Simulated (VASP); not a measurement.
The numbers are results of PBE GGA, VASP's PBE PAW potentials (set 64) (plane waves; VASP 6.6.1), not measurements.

A VASP calculation is set up with these files.

INCAR:
```
SYSTEM = W2C
PREC = Accurate
ENCUT = 500
EDIFF = 1E-6
NELM = 100
ALGO = Normal
LREAL = .FALSE.
LASPH = .TRUE.
ISMEAR = 0
SIGMA = 0.05
GGA = PE
LMAXMIX = 6
LWAVE = .FALSE.
LCHARG = .TRUE.
```

File POSCAR:
```
W2C
1
    3.0648015135    -0.0000000000     0.0000000000
   -1.5324007568     2.6541961371     0.0000000000
   -0.0000000000     0.0000000000     4.6772600880
C W
1 2
Direct
  0.0000000000   0.0000000000   0.0000000000
  0.3333330000   0.6666670000   0.2537415026
  0.6666670000   0.3333330000   0.7462584974
```

**KPOINTS**
```
Automatic mesh
0
Gamma
8 8 4
0 0 0
```

POTCAR, in this order: C W_sv (PBE.64 set). Program: vasp_std.

What VASP printed:

### OSZICAR
```
       N       E                     dE             d eps       ncg     rms          rms(c)
DAV:   1     0.325884957431E+03    0.32588E+03   -0.19390E+04  1408   0.182E+03
DAV:   2    -0.230018774525E+02   -0.34889E+03   -0.33875E+03  1480   0.517E+02
DAV:   3    -0.385013872396E+02   -0.15500E+02   -0.14829E+02  1792   0.999E+01
DAV:   4    -0.388714498338E+02   -0.37006E+00   -0.35085E+00  1676   0.137E+01
DAV:   5    -0.388810992927E+02   -0.96495E-02   -0.96387E-02  1752   0.190E+00    0.378E+01
DAV:   6    -0.352220088394E+02    0.36591E+01   -0.22179E+01  1736   0.302E+01    0.128E+01
DAV:   7    -0.350125906656E+02    0.20942E+00   -0.12663E+00  1600   0.858E+00    0.553E+00
DAV:   8    -0.349829198228E+02    0.29671E-01   -0.12302E-01  1572   0.281E+00    0.615E-01
DAV:   9    -0.349790312996E+02    0.38885E-02   -0.25212E-02  1720   0.129E+00    0.198E-01
DAV:  10    -0.349786669908E+02    0.36431E-03   -0.56599E-03  1792   0.613E-01    0.702E-02
DAV:  11    -0.349785981016E+02    0.68889E-04   -0.99306E-04  1592   0.191E-01    0.478E-02
DAV:  12    -0.349785853382E+02    0.12763E-04   -0.82871E-05  1612   0.628E-02    0.659E-03
DAV:  13    -0.349785855166E+02   -0.17841E-06   -0.10519E-05  1432   0.205E-02    0.566E-03
DAV:  14    -0.349785851560E+02    0.36058E-06   -0.11416E-06   956   0.812E-03
   1 F= -.34978585E+02 E0= -.34977523E+02  d E =-.212366E-02
```

File OUTCAR:
```
------------------------ aborting loop because EDIFF is reached ----------------------------------------
  FORCE on cell =-STRESS in cart. coord.  units (eV):
  Direction    XX          YY          ZZ          XY          YZ          ZX
  --------------------------------------------------------------------------------------
  Total        0.2846669      0.2846670     -0.5093808     -0.0000000      0.0000000      0.0000000
  in kB       11.9872819     11.9872834    -21.4499479     -0.0000000      0.0000000      0.0000000
  external PRESSURE =       0.8415391 kB  Pullay stress =       0.0000000 kB
  volume of cell :       38.05
      direct lattice vectors                 reciprocal lattice vectors
     3.064801513  0.000000000  0.000000000     0.326285404  0.188380954  0.000000000
    -1.532400757  2.654196137  0.000000000     0.000000000  0.376761908  0.000000000
     0.000000000  0.000000000  4.677260088     0.000000000  0.000000000  0.213800383
  FREE ENERGIE OF THE ION-ELECTRON SYSTEM (eV)
  ---------------------------------------------------
  free  energy   TOTEN  =       -34.9785851560 eV

  energy  without entropy=      -34.9764614912  energy(sigma->0) =      -34.97752332
```
(Selected blocks of OUTCAR.)

The structure was generated: W2C was put into the CdI2 type (P-3m1), which need not be its known phase. It was relaxed first, which changed the volume by -11 %. The k-mesh is coarse (spacing up to 0.34 per Å, 2π included), so the numbers may not be converged in it.
